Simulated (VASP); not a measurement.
A convergence study with VASP on WS2 (atoms displaced from the space group 194 structure): a few settings are varied, all else stays as given below, so the limit is that of these other settings. The cell's lengths are 1 % over those of the tabulated start and one atom is moved, so it is off equilibrium.

```yaml
crystal:
  lattice:
    - [1.59075, -2.75526, 0.00000]
    - [1.59075, 2.75526, 0.00000]
    - [0.00000, 0.00000, 12.44320]
  atoms:
    - { symbol: W, position: [0.33333, 0.66667, 0.25000] }
    - { symbol: W, position: [0.66667, 0.33333, 0.75000] }
    - { symbol: S, position: [0.33333, 0.66667, 0.87800] }
    - { symbol: S, position: [0.66667, 0.33333, 0.37800] }
    - { symbol: S, position: [0.66667, 0.33333, 0.12200] }
    - { symbol: S, position: [0.35238, 0.68571, 0.62200] }
```

The numbers are results of PBEsol GGA, VASP's PBE PAW potentials (set 64) (plane waves; VASP 6.6.1), not measurements. The last row used: ADDGRID = .TRUE., 500 eV cut-off, 9×9×2 Γ-centred mesh, Gaussian smearing of 0.050 eV, potentials W_sv S.

Unless said otherwise, spin-orbit coupling is left out, though it shifts the bands of the heavy elements here. Gaps are read on the run's mesh, which can miss a band edge.

```json
[
 {"setting": "ADDGRID = unset, ENCUT = 200, PREC = Low", "E (eV/atom)": "-8.3657", "pressure (GPa)": "-13.33", "largest force (eV/Å)": "0.896", "gap on the mesh (eV)": "1.075", "plane waves": "724"},
 {"setting": "ADDGRID = unset, ENCUT = 200, PREC = Normal", "E (eV/atom)": "-8.3653", "pressure (GPa)": "-13.37", "largest force (eV/Å)": "0.899", "gap on the mesh (eV)": "1.074", "plane waves": "724"},
 {"setting": "ADDGRID = .TRUE., ENCUT = 200, PREC = Normal", "E (eV/atom)": "-8.3653", "pressure (GPa)": "-13.36", "largest force (eV/Å)": "0.899", "gap on the mesh (eV)": "1.075", "plane waves": "724"},
 {"setting": "ADDGRID = .TRUE., ENCUT = 200, PREC = Accurate", "E (eV/atom)": "-8.3644", "pressure (GPa)": "-13.38", "largest force (eV/Å)": "0.898", "gap on the mesh (eV)": "1.075", "plane waves": "724"},
 {"setting": "ADDGRID = unset, ENCUT = 300, PREC = Low", "E (eV/atom)": "-8.4067", "pressure (GPa)": "-6.12", "largest force (eV/Å)": "0.885", "gap on the mesh (eV)": "1.061", "plane waves": "1320"},
 {"setting": "ADDGRID = unset, ENCUT = 300, PREC = Normal", "E (eV/atom)": "-8.4062", "pressure (GPa)": "-6.15", "largest force (eV/Å)": "0.888", "gap on the mesh (eV)": "1.061", "plane waves": "1320"},
 {"setting": "ADDGRID = .TRUE., ENCUT = 300, PREC = Normal", "E (eV/atom)": "-8.4062", "pressure (GPa)": "-6.15", "largest force (eV/Å)": "0.888", "gap on the mesh (eV)": "1.061", "plane waves": "1320"},
 {"setting": "ADDGRID = .TRUE., ENCUT = 300, PREC = Accurate", "E (eV/atom)": "-8.4062", "pressure (GPa)": "…", "largest force (eV/Å)": "…", "gap on the mesh (eV)": "1.061", "plane waves": "1320"},
 {"setting": "ADDGRID = unset, ENCUT = 400, PREC = Low", "E (eV/atom)": "-8.4096", "pressure (GPa)": "-5.63", "largest force (eV/Å)": "0.895", "gap on the mesh (eV)": "1.060", "plane waves": "2004"},
 {"setting": "ADDGRID = unset, ENCUT = 400, PREC = Normal", "E (eV/atom)": "-8.4090", "pressure (GPa)": "…", "largest force (eV/Å)": "0.894", "gap on the mesh (eV)": "1.060", "plane waves": "2004"},
 {"setting": "ADDGRID = .TRUE., ENCUT = 400, PREC = Normal", "E (eV/atom)": "-8.4090", "pressure (GPa)": "-5.64", "largest force (eV/Å)": "0.894", "gap on the mesh (eV)": "1.060", "plane waves": "2004"},
 {"setting": "ADDGRID = .TRUE., ENCUT = 400, PREC = Accurate", "E (eV/atom)": "-8.4091", "pressure (GPa)": "-5.64", "largest force (eV/Å)": "0.894", "gap on the mesh (eV)": "1.060", "plane waves": "2004"},
 {"setting": "ADDGRID = unset, ENCUT = 500, PREC = Low", "E (eV/atom)": "-8.4093", "pressure (GPa)": "-5.63", "largest force (eV/Å)": "0.892", "gap on the mesh (eV)": "1.060", "plane waves": "2792"},
 {"setting": "ADDGRID = unset, ENCUT = 500, PREC = Normal", "E (eV/atom)": "-8.4092", "pressure (GPa)": "-5.66", "largest force (eV/Å)": "0.894", "gap on the mesh (eV)": "1.060", "plane waves": "2792"},
 {"setting": "ADDGRID = .TRUE., ENCUT = 500, PREC = Normal", "E (eV/atom)": "-8.4092", "pressure (GPa)": "-5.66", "largest force (eV/Å)": "0.894", "gap on the mesh (eV)": "1.060", "plane waves": "2792"},
 {"setting": "ADDGRID = .TRUE., ENCUT = 500, PREC = Accurate", "E (eV/atom)": "-8.4092", "pressure (GPa)": "-5.66", "largest force (eV/Å)": "0.894", "gap on the mesh (eV)": "1.060", "plane waves": "2792"}
]
```

### Question
Fill in the missing entries.

### Answer

- ADDGRID = .TRUE., ENCUT = 300, PREC = Accurate, pressure (GPa): -6.16
- ADDGRID = .TRUE., ENCUT = 300, PREC = Accurate, largest force (eV/Å): 0.889
- ADDGRID = unset, ENCUT = 400, PREC = Normal, pressure (GPa): -5.65

Left out are rungs that failed or repeat a setting and relaxations that didn't move; long series are thinned to 24 rows.

The compound is WS2 in the 2H layered structure. The cell was not relaxed at this level, it is distorted from the ideal structure.
